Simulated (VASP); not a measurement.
# KTaTe3 (R3m) in VASP: single point with PBE

Aim: the single point of KTaTe3 with PBE.

All numbers are computed with VASP 6.6.1; they aren't measurements. Logs are shortened: lines on timing, memory, paths and dates and some standing lists are left out, and cuts for length are marked.

## Step 1: The cell of the first run

Symmetry: R3m, No. 160, trigonal system. The conventional cell has a = 7.808 Å, b = 7.808 Å, c = 9.565 Å, α = 90.00°, β = 90.00°, γ = 120.00°. K (site symmetry 3m) has 12 Te at 3.90 to 3.91 Å and 8 Ta at 4.77 to 4.80 Å within 5.1 Å. Ta (site symmetry 3m) has 6 Te at 2.76 Å within 3.6 Å. Within 3.6 Å of Te (site symmetry m) lie 2 Ta at 2.76 Å.

## Step 2: Single point, PBE

Input file INCAR:

```
SYSTEM = KTaTe3
ALGO = Normal
EDIFF = 1E-6
ENCUT = 520
GGA = PE
ISIF = 2
ISMEAR = 0
LASPH = .TRUE.
LCHARG = .TRUE.
LELF = .TRUE.
LREAL = .FALSE.
LVHAR = .TRUE.
LWAVE = .FALSE.
NBANDS = 27
NELM = 60
PREC = Accurate
SIGMA = 0.03
```

Input file KPOINTS:

```
k-points
0
G
  4 4 4
  0 0 0
```

Input file POSCAR:

```
KTaTe3
1.0
    3.9040571897      2.2540084694      3.1884751180
   -3.9040571897      2.2540084694      3.1884751180
    0.0000000000     -4.5080169388      3.1884751181
K Ta Te
1 1 3
Direct
    0.9792483407      0.9792483407      0.9792483407
    0.4777705069      0.4777705069      0.4777705069
    0.9783437640      0.4790681942      0.4790681942
    0.4790681942      0.9783437640      0.4790681942
    0.4790681942      0.4790681942      0.9783437640
```

Potentials or basis: VASP PAW PBE potentials, release 64 (K_sv, Ta_pv, Te).

The run is started by

```console
$ cat potpaw_PBE.64/K_sv/POTCAR potpaw_PBE.64/Ta_pv/POTCAR potpaw_PBE.64/Te/POTCAR > POTCAR
$ mpirun -np 1 vasp_std > vasp.out
```

OUTCAR:

```text
SYSTEM = KTaTe3
   EDIFF = 1E-6
   ENCUT = 520
   GGA = PE
   ISIF = 2
   ISMEAR = 0
   LASPH = .TRUE.
   LREAL = .FALSE.
   NELM = 60
   PREC = Accurate

 ion  position               nearest neighbor table
   1  0.979  0.979  0.979-
   2  0.478  0.478  0.478-   3 2.76   4 2.76   5 2.76   4 2.76   3 2.76   5 2.76
   3  0.978  0.479  0.479-   2 2.76   2 2.76
   4  0.479  0.978  0.479-   2 2.76   2 2.76
   5  0.479  0.479  0.978-   2 2.76   2 2.76

  LATTYP: Found a trigonal (rhomboedric) cell.
 ALAT       =     5.5216474261
 COS(alpha) =     0.0001726947

  Lattice vectors:

 A1 = (   3.9040571897,   2.2540084694,   3.1884751180)
 A2 = (  -3.9040571897,   2.2540084694,   3.1884751180)
 A3 = (   0.0000000000,  -4.5080169388,   3.1884751181)

Analysis of symmetry for initial positions (statically):
=====================================================================
 Subroutine PRICEL returns:
 Original cell was already a primitive cell.

 Routine SETGRP: Setting up the symmetry group for a
 trigonal (rhombohedral) supercell.

 Subroutine GETGRP returns: Found  6 space group operations
 (whereof  6 operations were pure point group operations)
 out of a pool of 12 trial point group operations.

The static configuration has the point symmetry C_3v.

Analysis of symmetry for dynamics (positions and initial velocities):
=====================================================================
 Subroutine PRICEL returns:
 Original cell was already a primitive cell.

 Routine SETGRP: Setting up the symmetry group for a
 trigonal (rhombohedral) supercell.

 Subroutine GETGRP returns: Found  6 space group operations
 (whereof  6 operations were pure point group operations)
 out of a pool of 12 trial point group operations.

The dynamic configuration has the point symmetry C_3v.

 Subroutine INISYM returns: Found  6 space group operations
 (whereof  6 operations are pure point group operations),
 and found     1 'primitive' translations

----------------------------------------------------------------------------------------

                                     Primitive cell

  volume of cell :     168.3472

  direct lattice vectors                    reciprocal lattice vectors
     3.904057190  2.254008469  3.188475118     0.128071894  0.073942343  0.104543182
    -3.904057190  2.254008469  3.188475118    -0.128071894  0.073942343  0.104543182
     0.000000000 -4.508016939  3.188475118     0.000000000 -0.147884685  0.104543182

  length of vectors
     5.521647426  5.521647426  5.521647426     0.181105375  0.181105375  0.181105375

  position of ions in fractional coordinates (direct lattice)
     0.979248341  0.979248341  0.979248341
     0.477770507  0.477770507  0.477770507
     0.978343764  0.479068194  0.479068194
     0.479068194  0.978343764  0.479068194
     0.479068194  0.479068194  0.978343764

  ion indices of the primitive-cell ions
   primitive index   ion index
                 1           1
                 2           2
                 3           3
                 4           4
                 5           5

----------------------------------------------------------------------------------------

 KPOINTS: k-points

Automatic generation of k-mesh.
 Grid dimensions read from file:
 generate k-points for:    4    4    4

 Generating k-lattice:

  Cartesian coordinates                     Fractional coordinates (reciprocal lattice)
     0.032017974  0.018485586  0.026135795     0.250000000  0.000000000 -0.000000000
    -0.032017974  0.018485586  0.026135795     0.000000000  0.250000000 -0.000000000
     0.000000000 -0.036971171  0.026135795    -0.000000000 -0.000000000  0.250000000

  Length of vectors
     0.045276344  0.045276344  0.045276344

  Shift w.r.t. Gamma in fractional coordinates (k-lattice)
     0.000000000  0.000000000  0.000000000

 Subroutine IBZKPT returns following result:
 ===========================================

 Found     13 irreducible k-points:

 Following reciprocal coordinates:
            Coordinates               Weight
  0.000000  0.000000  0.000000      1.000000
  0.250000  0.000000  0.000000      6.000000
  0.500000  0.000000  0.000000      3.000000
  0.250000  0.250000  0.000000      6.000000
  0.500000  0.250000  0.000000     12.000000
 -0.250000  0.250000  0.000000      6.000000
  0.500000  0.500000  0.000000      3.000000
  0.250000  0.250000  0.250000      2.000000
  0.500000  0.250000  0.250000      6.000000
 -0.250000  0.250000  0.250000      6.000000
  0.500000  0.500000  0.250000      6.000000
 -0.250000  0.500000  0.250000      6.000000
  0.500000  0.500000  0.500000      1.000000
   k-points           NKPTS =     13   k-points in BZ     NKDIM =     13   number of bands    NBANDS=     27
   number of dos      NEDOS =    301   number of ions     NIONS =      5
   total plane-waves  NPLWV =  74088
   dimension x,y,z NGX =    42 NGY =   42 NGZ =   42
   dimension x,y,z NGXF=    84 NGYF=   84 NGZF=   84
   ions per type =               1   1   3
   NGX,Y,Z   is equivalent  to a cutoff of  12.65, 12.65, 12.65 a.u.
   NGXF,Y,Z  is equivalent  to a cutoff of  25.29, 25.29, 25.29 a.u.
 SYSTEM =  KTaTe3
   PREC   = accura    normal or accurate (medium, high low for compatibility)
   ISTART =      0    job   : 0-new  1-cont  2-samecut
   ICHARG =      2    charge: 1-file 2-atom 10-const
   ISPIN  =      1    spin polarized calculation?
   LNONCOLLINEAR =      F non collinear calculations
   LSORBIT =      F    spin-orbit coupling
   LASPH  =      T    aspherical Exc in radial PAW
   ENCUT  =  520.0 eV  38.22 Ry    6.18 a.u.  10.27 10.27 10.27*2*pi/ulx,y,z
   NELM   =     60;   NELMIN=  2; NELMDL= -5     # of ELM steps
   EDIFF  = 0.1E-05   stopping-criterion for ELM
   LREAL  =      F    real-space projection
   EDIFFG = 0.1E-04   stopping-criterion for IOM
   NSW    =      0    number of steps for IOM
   IBRION =     -1    ionic relax: 0-MD 1-quasi-New 2-CG
   NFREE  =      0    steps in history (QN), initial steepest desc. (CG)
   ISIF   =      2    stress and relaxation
   ISYM   =      2    0-nonsym 1-usesym 2-fastsym
   POTIM  = 0.5000    time-step for ionic-motion
   TEBEG  =    0.0;   TEEND  =   0.0 temperature during run
   PSTRESS=    0.0 pullay stress
   NELECT =      38.0000    total number of electrons
   NUPDOWN=      -1.0000    fix difference up-down
   EMIN   =  10.00;   EMAX   =-10.00  energy-range for DOS
   EFERMI =   0.00;   METHOD = LEGACY
   ISMEAR =     0;   SIGMA  =   0.03  broadening in eV -4-tet -1-fermi 0-gaus
   EFERMI_NEDOS =   21; number of points for ismear=-14 and -15
   IALGO  =     38    algorithm
   IMIX   =      4    mixing-type and parameters
     AMIX     =   0.40;   BMIX     =  1.00
     AMIX_MAG =   1.60;   BMIX_MAG =  1.00
  volume/ion in A,a.u.               =      33.67       227.21
  Fermi-wavevector in a.u.,A,eV,Ry     =   0.996783  1.883647 13.518432  0.993577
  Thomas-Fermi vector in A             =   2.128895
   LORBIT       =      0    0 simple, 1 ext, 2 COOP (PROOUT), +10 PAW based schemes
   GGA     = PE    functional components
   LHFCALC =     F    Hartree Fock is set to
   AEXX    =    0.0000 exact exchange contribution
   IVDW    =     0    specifies the selected vdW correction
   LEPSILON=     F    determine dielectric tensor
   LRPA    =     F    only Hartree local field effects (RPA)
 non-spin polarized calculation
 Gauss-broadening in eV      SIGMA  =   0.03
  energy-cutoff  :      520.00
  volume of cell :      168.35
 maximum number of plane-waves:      4632
 NGX is ok and might be reduce to    42
   NGX = 21   NGY = 21   NGZ = 21

 number of electron      37.9999999 magnetization

 Free energy of the ion-electron system (eV)
  ---------------------------------------------------
  ext. energy  EPLUGINS =         0.00000000
  ---------------------------------------------------
  free energy    TOTEN  =       -23.98892869 eV

  energy without entropy =      -23.98892869  energy(sigma->0) =      -23.98892869

 E-fermi :   3.9618     XC(G=0):  -8.7319

 val. band max:        3.7591245742   @ k =   0.0000   0.0000   0.0000
 cond. band min:       4.3779896311   @ k =   0.5000   0.5000   0.0000
 fundamental gap:      0.6188650569
 Fermi energy:         3.9618157726

 k-point     1 :       0.0000    0.0000    0.0000
  band No.  band energies     occupation
      1     -31.8084      2.00000
      2     -31.8083      2.00000
      3     -31.8083      2.00000
      4     -26.6806      2.00000
      5     -10.1637      2.00000
      6     -10.1637      2.00000
[... 19 lines left out ...]
     26       7.4403      0.00000
     27       7.8124      0.00000

 k-point     2 :       0.2500    0.0000    0.0000
  band No.  band energies     occupation
      1     -31.8083      2.00000
      2     -31.8082      2.00000
      3     -31.8073      2.00000
      4     -26.6805      2.00000
      5     -10.1764      2.00000
      6     -10.1628      2.00000
[... 19 lines left out ...]
     26       8.0508      0.00000
     27       8.7225      0.00000

 k-point     3 :       0.5000    0.0000    0.0000
  band No.  band energies     occupation
      1     -31.8082      2.00000
      2     -31.8081      2.00000
      3     -31.8062      2.00000
      4     -26.6805      2.00000
      5     -10.1887      2.00000
      6     -10.1620      2.00000
[... 19 lines left out ...]
     26       8.5555      0.00000
     27       9.0452      0.00000

 k-point     4 :       0.2500    0.2500    0.0000
  band No.  band energies     occupation
      1     -31.8082      2.00000
      2     -31.8072      2.00000
      3     -31.8072      2.00000
      4     -26.6805      2.00000
      5     -10.1756      2.00000
      6     -10.1706      2.00000
[... 19 lines left out ...]
     26       8.9599      0.00000
     27       9.0539      0.00000
[... 186 lines left out ...]
      4     -26.6803      2.00000
      5     -10.1742      2.00000
      6     -10.1742      2.00000
[... 19 lines left out ...]
     26       9.3110      0.00000
     27       9.4075      0.00000

 k-point    12 :      -0.2500    0.5000    0.2500
  band No.  band energies     occupation
      1     -31.8070      2.00000
      2     -31.8070      2.00000
      3     -31.8061      2.00000
      4     -26.6803      2.00000
      5     -10.1787      2.00000
      6     -10.1691      2.00000
[... 19 lines left out ...]
     26       9.2875      0.00000
     27       9.7530      0.00000

 k-point    13 :       0.5000    0.5000    0.5000
  band No.  band energies     occupation
      1     -31.8059      2.00000
      2     -31.8059      2.00000
      3     -31.8059      2.00000
      4     -26.6802      2.00000
      5     -10.1708      2.00000
      6     -10.1708      2.00000
[... 19 lines left out ...]
     26       8.4971      0.00000
     27      10.5169      0.00000

------------------------ aborting loop because EDIFF is reached ----------------------------------------

  FORCE on cell =-STRESS in cart. coord.  units (eV):
  Direction    XX          YY          ZZ          XY          YZ          ZX
  --------------------------------------------------------------------------------------
  -------------------------------------------------------------------------------------
  Total        0.0212172      0.0212172      0.0128746     -0.0000000     -0.0000000      0.0000000
  in kB        0.2019260      0.2019260      0.1225293     -0.0000000     -0.0000000      0.0000000
  external PRESSURE =       0.1754604 kB  Pullay stress =       0.0000000 kB

 VOLUME and BASIS-vectors are now :
 -----------------------------------------------------------------------------
  energy-cutoff  :      520.00
  volume of cell :      168.35
      direct lattice vectors                 reciprocal lattice vectors
     3.904057190  2.254008469  3.188475118     0.128071894  0.073942343  0.104543182
    -3.904057190  2.254008469  3.188475118    -0.128071894  0.073942343  0.104543182
     0.000000000 -4.508016939  3.188475118     0.000000000 -0.147884685  0.104543182

 POSITION                                       TOTAL-FORCE (eV/Angst)
 -----------------------------------------------------------------------------------
      0.00000      0.00000      9.36693         0.000000      0.000000      0.000241
      0.00000      0.00000      4.57008         0.000000      0.000000      0.001027
      1.94920      1.12537      6.17442        -0.000476     -0.000275     -0.000423
     -1.94920      1.12537      6.17442         0.000476     -0.000275     -0.000423
      0.00000     -2.25074      6.17442         0.000000      0.000549     -0.000423
 -----------------------------------------------------------------------------------
    total drift:                               -0.000000     -0.000001      0.000434

  FREE ENERGIE OF THE ION-ELECTRON SYSTEM (eV)
  ---------------------------------------------------
  free  energy   TOTEN  =       -23.9889286897 eV

  energy  without entropy=      -23.9889286897  energy(sigma->0) =      -23.98892869
```

Run time: 1.9 min. Hardware: 1 thread of Intel Xeon 8259CL, shared host; peak memory 0.29 GiB.

Results:

| Property | Result |
| --- | --- |
| Free energy | -23.9889 eV |
| Pressure | 0.0 GPa |
| Band gap on the k mesh | zero (band 19 reaches 4.44 eV, above the bottom of band 20 at 3.44 eV) |

Caveat: spin-orbit coupling is left out, which moves the levels of the heavy elements.
